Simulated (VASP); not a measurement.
## A point defect in Na2MoO4 (Fd-3m)

Wanted: what a point defect costs in Na2MoO4 (Fd-3m) and how the lattice relaxes round it. The start is a computed cell from the Materials Project.

Calculated with VASP 6.6.1; PBEsol, no spin polarisation; plane waves and PAW (Na, Mo, O).

## Step 1: The structure

The structure is cubic, space group Fd-3m (No. 227). The conventional cell has a = 9.031 Å, b = 9.031 Å, c = 9.031 Å, α = 90.00°, β = 90.00°, γ = 90.00°. Na has 6 O at 2.37 Å nearest. Nearest to Mo lie 4 O at 1.77 Å. Nearest to O lie 1 Mo at 1.77 Å and 3 Na at 2.37 Å. Farther neighbours and most contacts between anions are not listed.

As a file:

```
Na Mo O
1.0
     0.00000    4.51564    4.51564
     4.51564    0.00000    4.51564
     4.51564    4.51564    0.00000
Na Mo O
4 2 8
Direct
  0.12500 0.12500 0.12500
  0.62500 0.12500 0.12500
  0.12500 0.12500 0.62500
  0.12500 0.62500 0.12500
  0.50000 0.50000 0.50000
  0.75000 0.75000 0.75000
  0.86330 0.86330 0.86330
  0.83990 0.38670 0.38670
  0.38670 0.38670 0.83990
  0.38670 0.83990 0.38670
  0.86330 0.86330 0.41010
  0.86330 0.41010 0.86330
  0.38670 0.38670 0.38670
  0.41010 0.86330 0.86330
```

## Step 2: Relaxing the host crystal

First cell and atoms are relaxed at a raised cutoff, so that later runs start from this functional's own cell.

Contents of INCAR:

```
SYSTEM = Na2MoO4
PREC = Accurate
ENCUT = 520
EDIFF = 1E-06
NELM = 120
ISMEAR = 0
SIGMA = 0.05
LREAL = Auto
ALGO = Normal
GGA = PS
NBANDS = 46
LORBIT = 11
LWAVE = .FALSE.
LCHARG = .FALSE.
KPAR = 4
IBRION = 2
NSW = 40
ISIF = 3
EDIFFG = -0.02
POTIM = 0.4
```

Contents of POSCAR:

```
Na2MoO4
1.0
    0.0000000000      4.5156359000      4.5156359000
    4.5156359000      0.0000000000      4.5156359000
    4.5156359000      4.5156359000      0.0000000000
Na Mo O
4 2 8
Direct
    0.1250000000      0.1250000000      0.1250000000
    0.6250000000      0.1250000000      0.1250000000
    0.1250000000      0.1250000000      0.6250000000
    0.1250000000      0.6250000000      0.1250000000
    0.5000000000      0.5000000000      0.5000000000
    0.7500000000      0.7500000000      0.7500000000
    0.8633015100      0.8633015100      0.8633015100
    0.8399045300      0.3866984900      0.3866984900
    0.3866984900      0.3866984900      0.8399045300
    0.3866984900      0.8399045300      0.3866984900
    0.8633015100      0.8633015100      0.4100954700
    0.8633015100      0.4100954700      0.8633015100
    0.3866984900      0.3866984900      0.3866984900
    0.4100954700      0.8633015100      0.8633015100
```

Contents of KPOINTS:

```
Automatic mesh
0
Gamma
4 4 4
0 0 0
```

PAW data sets: Na, Mo and O (PBE family, release 64).

Launch:

```bash
$ mpirun -np 4 vasp_std
```

The program printed:

```text
[banner, memory and clock lines left out]
running    4 mpi-ranks, on    1 nodes
 distrk:  each k-point on    1 cores,    4 groups
 distr:  one band on    1 cores,    1 groups

 POSCAR found type information on POSCAR NaMoO
 POSCAR found :  3 types and      14 ions
|                                                                             |
|               ----> ADVICE to this user running VASP <----                  |
|                                                                             |
|     You enforced a specific xc type in the INCAR file but a different       |
|     [... a line on the potential file left out ...]
|     I HOPE YOU KNOW WHAT YOU ARE DOING!                                     |
|                                                                             |

 LDA part: xc-table for (Slater+PW92), standard interpolation
 POSCAR, INCAR and KPOINTS ok, starting setup
 FFT: planning ... GRIDC
 FFT: planning ... GRID_SOFT
 FFT: planning ... GRID
 WAVECAR not read
 entering main loop
       N       E                     dE             d eps       ncg     rms          rms(c)
DAV:   1     0.465742640292E+03    0.46574E+03   -0.29344E+04   736   0.124E+03
DAV:   2    -0.704426014268E+02   -0.53619E+03   -0.51029E+03   934   0.295E+02
DAV:   3    -0.120364197314E+03   -0.49922E+02   -0.49212E+02   912   0.101E+02
DAV:   4    -0.121790279087E+03   -0.14261E+01   -0.14225E+01   898   0.191E+01
DAV:   5    -0.121834991358E+03   -0.44712E-01   -0.44699E-01   888   0.325E+00    0.957E+01
DAV:   6    -0.102482021329E+03    0.19353E+02   -0.92780E+01   842   0.497E+01    0.155E+01
DAV:   7    -0.998944714469E+02    0.25875E+01   -0.23917E+01   850   0.325E+01    0.322E+01
DAV:   8    -0.988994768166E+02    0.99499E+00   -0.24934E+00   878   0.108E+01    0.152E+00
DAV:   9    -0.988820249558E+02    0.17452E-01   -0.19086E-01   826   0.232E+00    0.809E-01
DAV:  10    -0.988780646563E+02    0.39603E-02   -0.22612E-02   884   0.660E-01    0.144E+00
DAV:  11    -0.988762911318E+02    0.17735E-02   -0.47150E-03   878   0.513E-01    0.137E-01
DAV:  12    -0.988761808765E+02    0.11026E-03   -0.15164E-03   846   0.252E-01    0.124E-01
DAV:  13    -0.988760813371E+02    0.99539E-04   -0.40458E-04   884   0.101E-01    0.279E-02
DAV:  14    -0.988760840625E+02   -0.27254E-05   -0.24507E-05   876   0.255E-02    0.271E-02
DAV:  15    -0.988760813230E+02    0.27395E-05   -0.61150E-06   818   0.136E-02    0.623E-03
DAV:  16    -0.988760812956E+02    0.27442E-07   -0.25244E-06   638   0.804E-03
   1 F= -.98876081E+02 E0= -.98876081E+02  d E =-.988761E+02
 curvature:   0.00 expect dE= 0.000E+00 dE for cont linesearch  0.000E+00
 trial: gam= 0.00000 g(F)=  0.340E+00 g(S)=  0.148E+00 ort = 0.000E+00 (trialstep = 0.100E+01)
 search vector abs. value=  0.489E+00
 bond charge predicted
       N       E                     dE             d eps       ncg     rms          rms(c)
DAV:   1    -0.989552258499E+02   -0.79145E-01   -0.78492E+01   736   0.464E+01    0.106E+01
DAV:   2    -0.988588386474E+02    0.96387E-01   -0.25222E+00   872   0.950E+00    0.137E+01
DAV:   3    -0.987307170525E+02    0.12812E+00   -0.12108E-01   798   0.252E+00    0.936E+00
DAV:   4    -0.986794543158E+02    0.51263E-01   -0.56667E-02   836   0.131E+00    0.152E+00
DAV:   5    -0.986796265339E+02   -0.17222E-03   -0.70913E-03   794   0.434E-01    0.307E-01
DAV:   6    -0.986795379402E+02    0.88594E-04   -0.53700E-04   864   0.108E-01    0.227E-01
DAV:   7    -0.986795119366E+02    0.26004E-04   -0.46489E-05   866   0.332E-02    0.526E-02
DAV:   8    -0.986795101257E+02    0.18109E-05   -0.51190E-06   810   0.111E-02    0.360E-02
DAV:   9    -0.986795094293E+02    0.69642E-06   -0.36452E-06   800   0.940E-03
   2 F= -.98679509E+02 E0= -.98679509E+02  d E =0.196572E+00
[...]
3 F= -.98958435E+02 E0= -.98958435E+02  d E =-.823537E-01
[...]
4 F= -.98958431E+02 E0= -.98958431E+02  d E =-.823492E-01
[...]
5 F= -.98961003E+02 E0= -.98961003E+02  d E =-.257294E-02
 ZBRENT: can't locate minimum, use default step
 trial-energy change:   -0.002573  1 .order   -0.002588   -0.003067   -0.002108
 step:   3.4670(harm=  2.7720)  dis= 0.00512  next Energy=   -98.964376 (dE=-0.595E-02)
 bond charge predicted
       N       E                     dE             d eps       ncg     rms          rms(c)
DAV:   1    -0.990175439530E+02   -0.56540E-01   -0.31401E+00   736   0.922E+00    0.168E+00
DAV:   2    -0.989702456136E+02    0.47298E-01   -0.21026E-01   828   0.220E+00    0.910E-01
DAV:   3    -0.989636237222E+02    0.66219E-02   -0.13288E-02   866   0.921E-01    0.597E-01
DAV:   4    -0.989626191389E+02    0.10046E-02   -0.52411E-03   808   0.340E-01    0.246E-01
DAV:   5    -0.989625711684E+02    0.47971E-04   -0.27730E-04   804   0.839E-02    0.104E-01
DAV:   6    -0.989625803691E+02   -0.92007E-05   -0.29829E-05   840   0.339E-02    0.401E-02
DAV:   7    -0.989625796091E+02    0.75998E-06   -0.71289E-06   762   0.140E-02
   6 F= -.98962580E+02 E0= -.98962580E+02  d E =-.414909E-02
 curvature:  -1.20 expect dE=-0.621E-03 dE for cont linesearch -0.403E-03
 trial: gam= 0.00000 g(F)=  0.658E-06 g(S)=  0.518E-03 ort =-0.109E-02 (trialstep = 0.139E+01)
 search vector abs. value=  0.519E-03
 reached required accuracy - stopping structural energy minimisation
```

Run time: 5 min. Hardware: 4 MPI ranks of AMD EPYC 7R43, shared host; peak memory 1.4 GiB; 20 min of CPU time.

The logs omit lines about the potential files and the build; timing stands in the text.

OUTCAR, selected parts (step 2):

```text
ion  position               nearest neighbor table
   1  0.125  0.125  0.125-   8 2.37   9 2.37  10 2.37  11 2.37  12 2.37  14 2.37   2 3.19   3 3.19
                             4 3.19   3 3.19   4 3.19   2 3.19   6 3.74   5 3.74   6 3.74   5 3.74
   2  0.625  0.125  0.125-   7 2.37   9 2.37  10 2.37  11 2.37  12 2.37  13 2.37   1 3.19   3 3.19
                             4 3.19   1 3.19   3 3.19   4 3.19   5 3.74   6 3.74   5 3.74   6 3.74
   3  0.125  0.125  0.625-   8 2.37  10 2.37  12 2.37  14 2.37  13 2.37   7 2.37   1 3.19   1 3.19
                             2 3.19   4 3.19   4 3.19   2 3.19   6 3.74   5 3.74   6 3.74   5 3.74
   4  0.125  0.625  0.125-   7 2.37   8 2.37   9 2.37  11 2.37  13 2.37  14 2.37   1 3.19   3 3.19
                             1 3.19   2 3.19   3 3.19   2 3.19   6 3.74   5 3.74   6 3.74   5 3.74
   5  0.500  0.500  0.500-  13 1.77   9 1.77  10 1.77   8 1.77   2 3.74   4 3.74   3 3.74   4 3.74
                             2 3.74   3 3.74   3 3.74   4 3.74   1 3.74   1 3.74   1 3.74   2 3.74
   6  0.750  0.750  0.750-   7 1.77  11 1.77  12 1.77  14 1.77   2 3.74   4 3.74   2 3.74   3 3.74
                             3 3.74   4 3.74   1 3.74   2 3.74   1 3.74   1 3.74   3 3.74   4 3.74
   7  0.863  0.863  0.863-   6 1.77   4 2.37   2 2.37   3 2.37
   8  0.840  0.387  0.387-   5 1.77   3 2.37   4 2.37   1 2.37
   9  0.387  0.387  0.840-   5 1.77   2 2.37   4 2.37   1 2.37
  10  0.387  0.840  0.387-   5 1.77   2 2.37   3 2.37   1 2.37
  11  0.863  0.863  0.410-   6 1.77   2 2.37   4 2.37   1 2.37
  12  0.863  0.410  0.863-   6 1.77   2 2.37   3 2.37   1 2.37
  13  0.387  0.387  0.387-   5 1.77   4 2.37   2 2.37   3 2.37
  14  0.410  0.863  0.863-   6 1.77   3 2.37   4 2.37   1 2.37

  LATTYP: Found a face centered cubic cell.
 ALAT       =     9.0312718000

 Subroutine GETGRP returns: Found 48 space group operations
 (whereof 24 operations were pure point group operations)

The static configuration has the point symmetry T_d .
 The point group associated with its full space group is O_h .

 Found      8 irreducible k-points:

   k-points           NKPTS =      8   k-points in BZ     NKDIM =      8   number of bands    NBANDS=     46

   dimension x,y,z NGX =    48 NGY =   48 NGZ =   48
   dimension x,y,z NGXF=    96 NGYF=   96 NGZF=   96

   ENCUT  =  520.0 eV  38.22 Ry    6.18 a.u.  11.87 11.87 11.87*2*pi/ulx,y,z

   NELECT =      64.0000    total number of electrons

 k-points in reciprocal lattice and weights: Automatic mesh
   0.00000000  0.00000000  0.00000000       0.016
   0.25000000  0.00000000  0.00000000       0.125
   0.50000000  0.00000000  0.00000000       0.062
   0.25000000  0.25000000  0.00000000       0.094
   0.50000000  0.25000000  0.00000000       0.375
  -0.25000000  0.25000000  0.00000000       0.188
   0.50000000  0.50000000  0.00000000       0.047
  -0.25000000  0.50000000  0.25000000       0.094

 average (electrostatic) potential at core
       1 -39.4457       2 -39.4457       3 -39.4457       4 -39.4457       5 -42.7502
       6 -42.7502       7 -73.0083       8 -73.0083       9 -73.0083      10 -73.0083
      11 -73.0083      12 -73.0083      13 -73.0083      14 -73.0083

 E-fermi :   0.2685

 k-point     1 :       0.0000    0.0000    0.0000
  band No.  band energies     occupation
    ...
     28      -0.0887      2.00000
     29      -0.0887      2.00000
     30       0.0497      2.00000
     31       0.0497      2.00000
     32       0.0497      2.00000
     33       4.1797      0.00000
     34       4.1797      0.00000
     35       4.4490      0.00000
     36       4.4490      0.00000
     37       5.4888      0.00000
    ...

 k-point     2 :       0.2500    0.0000    0.0000
  band No.  band energies     occupation
    ...
     28      -0.1483      2.00000
     29      -0.1483      2.00000
     30      -0.0263      2.00000
     31      -0.0263      2.00000
     32      -0.0020      2.00000
     33       4.2198      0.00000
     34       4.2198      0.00000
     35       4.4772      0.00000
     36       4.4772      0.00000
     37       5.5035      0.00000
    ...

 k-point     3 :       0.5000    0.0000    0.0000
  band No.  band energies     occupation
    ...
     28      -0.1498      2.00000
     29      -0.1498      2.00000
     30      -0.0979      2.00000
     31      -0.0979      2.00000
     32      -0.0751      2.00000
     33       4.2626      0.00000
     34       4.2626      0.00000
     35       4.5030      0.00000
     36       4.5030      0.00000
     37       5.3619      0.00000
    ...

  Total        0.2503242      0.2503242      0.2503242     -0.0000000      0.0000000      0.0000000
  in kB        2.1844690      2.1844690      2.1844690     -0.0000000      0.0000000      0.0000000
  external PRESSURE =       2.1844690 kB  Pullay stress =       0.0000000 kB

  energy-cutoff  :      520.00
  volume of cell :      183.60
      direct lattice vectors                 reciprocal lattice vectors
     0.000000000  4.511066140  4.511066140    -0.110838543  0.110838543  0.110838543
     4.511066140  0.000000000  4.511066140     0.110838543 -0.110838543  0.110838543
     4.511066140  4.511066140 -0.000000000     0.110838543  0.110838543 -0.110838543

 POSITION                                       TOTAL-FORCE (eV/Angst)
 -----------------------------------------------------------------------------------
      1.12777      1.12777      1.12777         0.000000      0.000000      0.000000
      1.12777      3.38330      3.38330         0.000000      0.000000      0.000000
      3.38330      3.38330      1.12777         0.000000      0.000000      0.000000
      3.38330      1.12777      3.38330         0.000000      0.000000      0.000000
      4.51107      4.51107      4.51107         0.000000      0.000000      0.000000
      6.76660      6.76660      6.76660         0.000000      0.000000      0.000000
      7.80190      7.80190      7.80190        -0.000843     -0.000843     -0.000843
      3.47576      5.54637      5.54637         0.000843     -0.000843     -0.000843
      5.54637      5.54637      3.47576        -0.000843     -0.000843      0.000843
      5.54637      3.47576      5.54637        -0.000843      0.000843     -0.000843
      5.73129      5.73129      7.80190         0.000843      0.000843     -0.000843
      5.73129      7.80190      5.73129         0.000843     -0.000843      0.000843
      3.47576      3.47576      3.47576         0.000843      0.000843      0.000843
      7.80190      5.73129      5.73129        -0.000843      0.000843      0.000843
 -----------------------------------------------------------------------------------
    total drift:                                0.000000      0.000000      0.000000

  FREE ENERGIE OF THE ION-ELECTRON SYSTEM (eV)
  ---------------------------------------------------
  free  energy   TOTEN  =       -98.9625796091 eV

  energy  without entropy=      -98.9625796091  energy(sigma->0) =      -98.96257961

 reached required accuracy - stopping structural energy minimisation

 total charge
# of ion       s       p       d       tot
------------------------------------------
    1        0.053   0.048   0.000   0.101
    2        0.053   0.048   0.000   0.101
    3        0.053   0.048   0.000   0.101
    4        0.053   0.048   0.000   0.101
    5        0.633   0.895   4.619   6.147
    6        0.633   0.895   4.619   6.147
    7        1.570   3.417   0.000   4.987
    8        1.570   3.417   0.000   4.987
    9        1.570   3.417   0.000   4.987
   10        1.570   3.417   0.000   4.987
   11        1.570   3.417   0.000   4.987
   12        1.570   3.417   0.000   4.987
   13        1.570   3.417   0.000   4.987
   14        1.570   3.417   0.000   4.987
--------------------------------------------------
tot         14.036  29.316   9.238  52.591

[... 3 further parts left out ...]
```

This run has no spin polarisation, so a moment on Mo, if there is one, isn't seen. The gap is read on the k-mesh alone, so it is an upper bound where the band edges lie off the mesh. LASPH is off, so gradient terms of the non-spherical density inside the spheres are left out; for open d or f shells this can shift gaps and moments. The PAW data sets were made with PBE, which is usual practice but a small mismatch for other functionals. The data sets Na and Mo keep the semicore shell frozen, which is cheaper and a little less accurate. The run keeps the 48 symmetry operations of its start, so it cannot find a distortion of lower symmetry.

Step by step:

```tsv
step	energy less that of the first step (eV)	largest force (eV/Å)	pressure (GPa)	volume (Å³)
1	0.0000	1.0501	3.69	184.16
2	0.1966	1.5764	-7.32	190.69
3	-0.0824	0.0514	-0.50	186.36
4	-0.0824	0.0707	-0.42	186.32
5	-0.0849	0.0516	-0.28	185.64
6	-0.0865	0.0015	0.22	183.60
```

```tsv
conventional cell, symmetrised	before	after	change
a (Å)	9.031	9.022	-0.1 %
b (Å)	9.031	9.022	-0.1 %
c (Å)	9.031	9.022	-0.1 %
volume (Å³/atom)	13.15	13.11	-0.3 %
```

The atoms that moved most (Å, as changes of fractional coordinates times the final cell):

```tsv
atom	dx	dy	dz	length
O7	0.013	0.013	0.013	0.023
O8	-0.013	0.013	0.013	0.023
O14	0.013	-0.013	-0.013	0.023
O13	-0.013	-0.013	-0.013	0.023
O12	-0.013	0.013	-0.013	0.023
O11	-0.013	-0.013	0.013	0.023
O10	0.013	-0.013	0.013	0.023
O9	0.013	0.013	-0.013	0.023
```

The relaxed structure:

```xyz
14
Lattice="0.0000 4.5111 4.5111 4.5111 0.0000 4.5111 4.5111 4.5111 0.0000" Properties=species:S:1:pos:R:3 pbc="T T T"
Na    1.1278    1.1278    1.1278
Na    1.1278    3.3833    3.3833
Na    3.3833    3.3833    1.1278
Na    3.3833    1.1278    3.3833
Mo    4.5111    4.5111    4.5111
Mo    6.7666    6.7666    6.7666
O     7.8019    7.8019    7.8019
O     3.4758    5.5464    5.5464
O     5.5464    5.5464    3.4758
O     5.5464    3.4758    5.5464
O     5.7313    5.7313    7.8019
O     5.7313    7.8019    5.7313
O     3.4758    3.4758    3.4758
O     7.8019    5.7313    5.7313
```

This step gave:

```
electronic cycles                               : 54
electrons                                       : 64
free energy (TOTEN)                             : -98.9626 eV
Fermi energy                                    : 0.2685 eV
labelled metallic, from the levels on this mesh : no
gap on the k-mesh                               : 4.113 eV
least direct gap on the k-mesh                  : 4.130 eV
```

The run ended after 6 ionic steps, 0.086 eV below its first step, once forces and stress met EDIFFG = -0.02.

(Continued in part 2 of 5.)

[Lines on the potential files, build, host, timing and source positions are cut from VASP's logs without a mark.]

[Logs are printed without paths, hosts, clocks, repeated set-up lines and the standing remarks that a program may print on its own settings, such as how far it seeks lower states.]

[Hosts, paths, dates, database ids (printed as entryN), source tags and the programs' standing remarks are cut or masked in the printed files.]

[In band tables of VASP the shares of atoms and orbitals are scaled to a sum of 1 inside the atoms' spheres.]

[Runs that stopped without an error message from VASP are left out.]
